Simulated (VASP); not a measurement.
# BaBi (Pm-3m) in VASP: further runs

The runs below take BaBi through single point, relaxation of cell and atoms, with LDA.

Program: VASP 6.6.1. These are calculated values, not measurements. Logs are shortened: lines on timing, memory, paths and dates and some standing lists are left out, and cuts for length are marked.

## (1) The cell of the first run

The structure is cubic, space group Pm-3m (No. 221). The conventional cell has a = 4.184 Å, b = 4.184 Å, c = 4.184 Å, α = 90.00°, β = 90.00°, γ = 90.00°. Within 4.8 Å of Ba (site symmetry m-3m) lie 8 Bi at 3.62 Å and 6 Ba at 4.18 Å. Within 4.8 Å of Bi (site symmetry m-3m) lie 8 Ba at 3.62 Å and 6 Bi at 4.18 Å.

## (2) Single point, LDA

Contents of INCAR:

```
PREC = Accurate ; ENCUT = 520
EDIFF = 1E-6 ; ISMEAR = 0
SIGMA = 0.1 ; LREAL = False
LASPH = True ; NELM = 60
ALGO = Normal ; ISIF = 2
LWAVE = False ; LCHARG = True
GGA = CA ; LELF = True
LVHAR = True ; NBANDS = 20
```

Contents of KPOINTS:

```
regular mesh
0
Gamma
  8 8 8
```

Contents of POSCAR:

```
BaBi
1.0
    4.1842859950      0.0000000000      0.0000000000
    0.0000000000      4.1842859950      0.0000000000
    0.0000000000      0.0000000000      4.1842859950
Ba Bi
1 1
Direct
    0.0000000000      0.0000000000      0.0000000000
    0.5000000000      0.5000000000      0.5000000000
```

Potentials or basis: VASP PAW LDA potentials, release 64 (Ba_sv, Bi_d).

Command:

```console
$ cat potpaw_LDA.64/Ba_sv/POTCAR potpaw_LDA.64/Bi_d/POTCAR > POTCAR
$ mpirun -np 1 vasp_std > vasp.out
```

OUTCAR:

```text
PREC = Accurate
   ENCUT = 520
   EDIFF = 1E-6
   ISMEAR = 0
   LREAL = False
   LASPH = True
   NELM = 60
   ISIF = 2
   GGA = CA

 ion  position               nearest neighbor table
   1  0.000  0.000  0.000-   2 3.62   2 3.62   2 3.62   2 3.62   2 3.62   2 3.62   2 3.62   2 3.62

   2  0.500  0.500  0.500-   1 3.62   1 3.62   1 3.62   1 3.62   1 3.62   1 3.62   1 3.62   1 3.62

  LATTYP: Found a simple cubic cell.
 ALAT       =     4.1842859950

  Lattice vectors:

 A1 = (   4.1842859950,   0.0000000000,   0.0000000000)
 A2 = (   0.0000000000,   4.1842859950,   0.0000000000)
 A3 = (   0.0000000000,   0.0000000000,   4.1842859950)

Analysis of symmetry for initial positions (statically):
=====================================================================
 Subroutine PRICEL returns:
 Original cell was already a primitive cell.

 Routine SETGRP: Setting up the symmetry group for a
 simple cubic supercell.

 Subroutine GETGRP returns: Found 48 space group operations
 (whereof 48 operations were pure point group operations)
 out of a pool of 48 trial point group operations.

The static configuration has the point symmetry O_h .

Analysis of symmetry for dynamics (positions and initial velocities):
=====================================================================
 Subroutine PRICEL returns:
 Original cell was already a primitive cell.

 Routine SETGRP: Setting up the symmetry group for a
 simple cubic supercell.

 Subroutine GETGRP returns: Found 48 space group operations
 (whereof 48 operations were pure point group operations)
 out of a pool of 48 trial point group operations.

The dynamic configuration has the point symmetry O_h .

 Subroutine INISYM returns: Found 48 space group operations
 (whereof 48 operations are pure point group operations),
 and found     1 'primitive' translations

----------------------------------------------------------------------------------------

                                     Primitive cell

  volume of cell :      73.2595

  direct lattice vectors                    reciprocal lattice vectors
     4.184285995  0.000000000  0.000000000     0.238989400  0.000000000  0.000000000
     0.000000000  4.184285995  0.000000000     0.000000000  0.238989400  0.000000000
     0.000000000  0.000000000  4.184285995     0.000000000  0.000000000  0.238989400

  length of vectors
     4.184285995  4.184285995  4.184285995     0.238989400  0.238989400  0.238989400

  position of ions in fractional coordinates (direct lattice)
     0.000000000  0.000000000  0.000000000
     0.500000000  0.500000000  0.500000000

  ion indices of the primitive-cell ions
   primitive index   ion index
                 1           1
                 2           2

----------------------------------------------------------------------------------------

 KPOINTS: regular mesh

Automatic generation of k-mesh.
 Grid dimensions read from file:
 generate k-points for:    8    8    8

 Generating k-lattice:

  Cartesian coordinates                     Fractional coordinates (reciprocal lattice)
     0.029873675  0.000000000  0.000000000     0.125000000  0.000000000  0.000000000
     0.000000000  0.029873675  0.000000000     0.000000000  0.125000000  0.000000000
     0.000000000  0.000000000  0.029873675     0.000000000  0.000000000  0.125000000

  Length of vectors
     0.029873675  0.029873675  0.029873675

  Shift w.r.t. Gamma in fractional coordinates (k-lattice)
     0.000000000  0.000000000  0.000000000

 Subroutine IBZKPT returns following result:
 ===========================================

 Found     35 irreducible k-points:

 Following reciprocal coordinates:
            Coordinates               Weight
  0.000000  0.000000  0.000000      1.000000
  0.125000  0.000000  0.000000      6.000000
  0.250000  0.000000  0.000000      6.000000
  0.375000  0.000000  0.000000      6.000000
  0.500000  0.000000  0.000000      3.000000
  0.125000  0.125000  0.000000     12.000000
[... 16 lines left out ...]
  0.375000  0.375000  0.125000     24.000000
  0.500000  0.375000  0.125000     24.000000
 [... further k-points ...]
   k-points           NKPTS =     35   k-points in BZ     NKDIM =     35   number of bands    NBANDS=     20
   number of dos      NEDOS =    301   number of ions     NIONS =      2
   total plane-waves  NPLWV =  32768
   dimension x,y,z NGX =    32 NGY =   32 NGZ =   32
   dimension x,y,z NGXF=    64 NGYF=   64 NGZF=   64
   ions per type =               1   1
   NGX,Y,Z   is equivalent  to a cutoff of  12.71, 12.71, 12.71 a.u.
   NGXF,Y,Z  is equivalent  to a cutoff of  25.43, 25.43, 25.43 a.u.
 SYSTEM =  unknown system
   PREC   = accura    normal or accurate (medium, high low for compatibility)
   ISTART =      0    job   : 0-new  1-cont  2-samecut
   ICHARG =      2    charge: 1-file 2-atom 10-const
   ISPIN  =      1    spin polarized calculation?
   LNONCOLLINEAR =      F non collinear calculations
   LSORBIT =      F    spin-orbit coupling
   LASPH  =      T    aspherical Exc in radial PAW
   ENCUT  =  520.0 eV  38.22 Ry    6.18 a.u.   7.78  7.78  7.78*2*pi/ulx,y,z
   NELM   =     60;   NELMIN=  2; NELMDL= -5     # of ELM steps
   EDIFF  = 0.1E-05   stopping-criterion for ELM
   LREAL  =      F    real-space projection
   EDIFFG = 0.1E-04   stopping-criterion for IOM
   NSW    =      0    number of steps for IOM
   IBRION =     -1    ionic relax: 0-MD 1-quasi-New 2-CG
   NFREE  =      0    steps in history (QN), initial steepest desc. (CG)
   ISIF   =      2    stress and relaxation
   ISYM   =      2    0-nonsym 1-usesym 2-fastsym
   POTIM  = 0.5000    time-step for ionic-motion
   TEBEG  =    0.0;   TEEND  =   0.0 temperature during run
   PSTRESS=    0.0 pullay stress
   NELECT =      25.0000    total number of electrons
   NUPDOWN=      -1.0000    fix difference up-down
   EMIN   =  10.00;   EMAX   =-10.00  energy-range for DOS
   EFERMI =   0.00;   METHOD = LEGACY
   ISMEAR =     0;   SIGMA  =   0.10  broadening in eV -4-tet -1-fermi 0-gaus
   EFERMI_NEDOS =   21; number of points for ismear=-14 and -15
   IALGO  =     38    algorithm
   IMIX   =      4    mixing-type and parameters
     AMIX     =   0.40;   BMIX     =  1.00
     AMIX_MAG =   1.60;   BMIX_MAG =  1.00
  volume/ion in A,a.u.               =      36.63       247.19
  Fermi-wavevector in a.u.,A,eV,Ry     =   1.144020  2.161884 17.807045  1.308781
  Thomas-Fermi vector in A             =   2.280713
   LORBIT       =      0    0 simple, 1 ext, 2 COOP (PROOUT), +10 PAW based schemes
   GGA     = CA    functional components
   LHFCALC =     F    Hartree Fock is set to
   AEXX    =    0.0000 exact exchange contribution
   IVDW    =     0    specifies the selected vdW correction
   LEPSILON=     F    determine dielectric tensor
   LRPA    =     F    only Hartree local field effects (RPA)
 non-spin polarized calculation
 Gauss-broadening in eV      SIGMA  =   0.10
  energy-cutoff  :      520.00
  volume of cell :       73.26
 maximum number of plane-waves:      2000
 NGX is ok and might be reduce to    32
   NGX = 15   NGY = 15   NGZ = 15

 number of electron      24.9999994 magnetization

 Free energy of the ion-electron system (eV)
  ---------------------------------------------------
  ext. energy  EPLUGINS =         0.00000000
  ---------------------------------------------------
  free energy    TOTEN  =        -8.42183626 eV

  energy without entropy =       -8.40651668  energy(sigma->0) =       -8.41417647

 E-fermi :   4.4857     XC(G=0):  -9.6269

 val. band max:        4.4850977274   @ k =   0.3750   0.1250   0.1250
 cond. band min:       4.5312672381   @ k =   0.3750   0.1250   0.0000
 fundamental gap:      0.0461695107
 Fermi energy:         4.4856992877

 k-point     1 :       0.0000    0.0000    0.0000
  band No.  band energies     occupation
      1     -23.3789      2.00000
      2     -17.4486      2.00000
      3     -17.4486      2.00000
      4     -17.4486      2.00000
      5     -17.4469      2.00000
      6     -17.4469      2.00000
[... 12 lines left out ...]
     19       9.1690      0.00000
     20      13.6158      0.00000

 k-point     2 :       0.1250    0.0000    0.0000
  band No.  band energies     occupation
      1     -23.3735      2.00000
      2     -17.4499      2.00000
      3     -17.4499      2.00000
      4     -17.4485      2.00000
      5     -17.4468      2.00000
      6     -17.4435      2.00000
[... 12 lines left out ...]
     19       9.3187      0.00000
     20      12.2461      0.00000

 k-point     3 :       0.2500    0.0000    0.0000
  band No.  band energies     occupation
      1     -23.3605      2.00000
      2     -17.4530      2.00000
      3     -17.4530      2.00000
      4     -17.4482      2.00000
      5     -17.4464      2.00000
      6     -17.4350      2.00000
[... 12 lines left out ...]
     19       9.7560      0.00000
     20      10.8793      0.00000

 k-point     4 :       0.3750    0.0000    0.0000
  band No.  band energies     occupation
      1     -23.3475      2.00000
      2     -17.4561      2.00000
      3     -17.4561      2.00000
      4     -17.4479      2.00000
      5     -17.4461      2.00000
      6     -17.4266      2.00000
[... 12 lines left out ...]
     19      10.4235      0.00000
     20      10.4235      0.00000

 k-point     5 :       0.5000    0.0000    0.0000
  band No.  band energies     occupation
      1     -23.3420      2.00000
      2     -17.4574      2.00000
      3     -17.4574      2.00000
      4     -17.4478      2.00000
      5     -17.4459      2.00000
      6     -17.4231      2.00000
[... 12 lines left out ...]
     19      10.9346      0.00000
     20      10.9346      0.00000

 k-point     6 :       0.1250    0.1250    0.0000
  band No.  band energies     occupation
      1     -23.3683      2.00000
      2     -17.4510      2.00000
      3     -17.4499      2.00000
      4     -17.4496      2.00000
      5     -17.4450      2.00000
      6     -17.4416      2.00000
[... 12 lines left out ...]
     19       9.9452      0.00000
     20      12.3274      0.00000

 k-point     7 :       0.2500    0.1250    0.0000
  band No.  band energies     occupation
      1     -23.3555      2.00000
      2     -17.4537      2.00000
      3     -17.4528      2.00000
      4     -17.4494      2.00000
      5     -17.4440      2.00000
      6     -17.4337      2.00000
[... 12 lines left out ...]
     19      11.0778      0.00000
     20      11.3199      0.00000
[... 277 lines left out ...]
 k-point    20 :       0.2500    0.2500    0.1250
  band No.  band energies     occupation
      1     -23.3386      2.00000
      2     -17.4559      2.00000
      3     -17.4533      2.00000
      4     -17.4526      2.00000
      5     -17.4367      2.00000
      6     -17.4284      2.00000
[... 12 lines left out ...]
     19      11.1338      0.00000
     20      12.4749      0.00000

 k-point    21 :       0.3750    0.2500    0.1250
  band No.  band energies     occupation
      1     -23.3265      2.00000
      2     -17.4584      2.00000
      3     -17.4549      2.00000
      4     -17.4528      2.00000
      5     -17.4353      2.00000
      6     -17.4209      2.00000
[... 12 lines left out ...]
     19      11.1908      0.00000
     20      12.3191      0.00000

 k-point    22 :       0.5000    0.2500    0.1250
  band No.  band energies     occupation
      1     -23.3214      2.00000
      2     -17.4595      2.00000
      3     -17.4555      2.00000
      4     -17.4529      2.00000
      5     -17.4350      2.00000
      6     -17.4175      2.00000
[... 12 lines left out ...]
     19      11.3508      0.00000
     20      11.5998      0.00000

 k-point    23 :       0.3750    0.3750    0.1250
  band No.  band energies     occupation
      1     -23.3149      2.00000
      2     -17.4589      2.00000
      3     -17.4558      2.00000
      4     -17.4548      2.00000
      5     -17.4321      2.00000
      6     -17.4151      2.00000
[... 12 lines left out ...]
     19      10.9120      0.00000
     20      13.4375      0.00000

 k-point    24 :       0.5000    0.3750    0.1250
  band No.  band energies     occupation
      1     -23.3101      2.00000
      2     -17.4593      2.00000
      3     -17.4561      2.00000
      4     -17.4557      2.00000
      5     -17.4313      2.00000
      6     -17.4122      2.00000
[... 12 lines left out ...]
     19      11.3602      0.00000
     20      12.3158      0.00000

 [... further k-points ...]

------------------------ aborting loop because EDIFF is reached ----------------------------------------

  FORCE on cell =-STRESS in cart. coord.  units (eV):
  Direction    XX          YY          ZZ          XY          YZ          ZX
  --------------------------------------------------------------------------------------
  -------------------------------------------------------------------------------------
  Total        0.2019964      0.2019964      0.2019964      0.0000000      0.0000000     -0.0000000
  in kB        4.4176383      4.4176383      4.4176383      0.0000000      0.0000000     -0.0000000
  external PRESSURE =       4.4176383 kB  Pullay stress =       0.0000000 kB

 VOLUME and BASIS-vectors are now :
 -----------------------------------------------------------------------------
  energy-cutoff  :      520.00
  volume of cell :       73.26
      direct lattice vectors                 reciprocal lattice vectors
     4.184285995  0.000000000  0.000000000     0.238989400  0.000000000  0.000000000
     0.000000000  4.184285995  0.000000000     0.000000000  0.238989400  0.000000000
     0.000000000  0.000000000  4.184285995     0.000000000  0.000000000  0.238989400

 POSITION                                       TOTAL-FORCE (eV/Angst)
 -----------------------------------------------------------------------------------
      0.00000      0.00000      0.00000         0.000000      0.000000      0.000000
      2.09214      2.09214      2.09214         0.000000      0.000000      0.000000
 -----------------------------------------------------------------------------------
    total drift:                                0.000000      0.000000     -0.000000

  FREE ENERGIE OF THE ION-ELECTRON SYSTEM (eV)
  ---------------------------------------------------
  free  energy   TOTEN  =        -8.4218362618 eV

  energy  without entropy=       -8.4065166788  energy(sigma->0) =       -8.41417647
```

Run time: 10 s. Hardware: 1 thread of Intel Xeon 6975P-C (Granite Rapids), shared host; peak memory 0.18 GiB.

Results:

```yaml
Free_energy: -8.4218 eV
Pressure: 0.4 GPa
```

Caveat: spin-orbit coupling is left out, which moves the levels of the heavy elements.

## (3) Relaxation of cell and atoms, LDA

This run uses another cell than the first one, of 44.65 Å³/atom, 1.219 times its volume.

Contents of INCAR:

```
PREC = Accurate ; ENCUT = 600
EDIFF = 1E-6 ; ISMEAR = 0
SIGMA = 0.1 ; LREAL = F
LASPH = T ; NELM = 60
ALGO = Fast ; ISIF = 3
LWAVE = F ; LCHARG = F
GGA = CA ; IBRION = 2
NSW = 100 ; EDIFFG = -0.005
```

Contents of KPOINTS:

```
Automatic mesh
0
Gamma
  8 8 8
```

Contents of POSCAR:

```
BaBi
1.0
    4.4697560400      0.0000000000      0.0000000000
    0.0000000000      4.4697560400      0.0000000000
    0.0000000000      0.0000000000      4.4697560400
Ba Bi
1 1
Direct
    0.0000000000      0.0000000000      0.0000000000
    0.5000000000      0.5000000000      0.5000000000
```

Potentials or basis: VASP PAW LDA potentials, release 64 (Ba_sv, Bi_d).

Command:

```console
$ cat potpaw_LDA.64/Ba_sv/POTCAR potpaw_LDA.64/Bi_d/POTCAR > POTCAR
$ mpirun -np 1 vasp_std > vasp.out
```

It took 69 s on 1 thread of Intel Xeon 6975P-C (Granite Rapids), shared host; peak memory 0.23 GiB.

It converged, with:

| Quantity | Value |
| --- | --- |
| Free energy | -8.4238 eV |
| Relaxed volume | 37.15 Å³/atom |
| Relaxed cell | a = 4.204 Å, b = 4.204 Å, c = 4.204 Å, α = 90.00°, β = 90.00°, γ = 90.00° |
| Space group after relaxing (to 0.05 Å) | Pm-3m (No. 221) |
| Energy gained by relaxing | 117.7 meV/atom |
| Ionic steps | 5 |
| Pressure after relaxing | 0.0 GPa |

Step by step:
```tsv
step	energy change (eV)	largest force (eV/Å)	pressure (GPa)	volume (Å³)
1	0.0000	0.0000	-4.25	89.30
2	-0.2350	0.0000	-0.27	74.85
3	-0.2354	0.0000	-0.06	74.28
4	-0.2353	0.0000	0.12	74.00
5	-0.2354	0.0000	0.01	74.30
```

Final structure:
```cif
data_structure
_symmetry_space_group_name_H-M 'P 1'
_symmetry_Int_Tables_number 1
_cell_length_a 4.2041
_cell_length_b 4.2041
_cell_length_c 4.2041
_cell_angle_alpha 90.000
_cell_angle_beta 90.000
_cell_angle_gamma 90.000
_cell_volume 74.30
loop_
_atom_site_label
_atom_site_type_symbol
_atom_site_fract_x
_atom_site_fract_y
_atom_site_fract_z
_atom_site_occupancy
Ba1 Ba 0.00000 0.00000 0.00000 1
Bi1 Bi 0.50000 0.50000 0.50000 1
```

Levels at points of the mesh, in eV from the Fermi level:
```tsv
k point	band 10	band 11	band 12	band 13	band 14	band 15	band 16
(0.00, 0.00, 0.00)	-10.66	0.52	0.52	0.74	0.74	0.74	2.49
(0.50, 0.00, 0.00)	-9.64	-3.32	-0.17	-0.17	1.18	4.85	5.20
(0.50, 0.50, 0.00)	-9.97	-1.51	-1.51	0.77	1.34	2.60	2.93
(0.50, 0.50, 0.50)	-9.49	-2.73	-2.73	-2.73	4.96	4.96	4.96
```

Caveat: the volume moved by over 15 % at a fixed basis, so the end points are rough; spin-orbit coupling is left out, which moves the levels of the heavy elements.
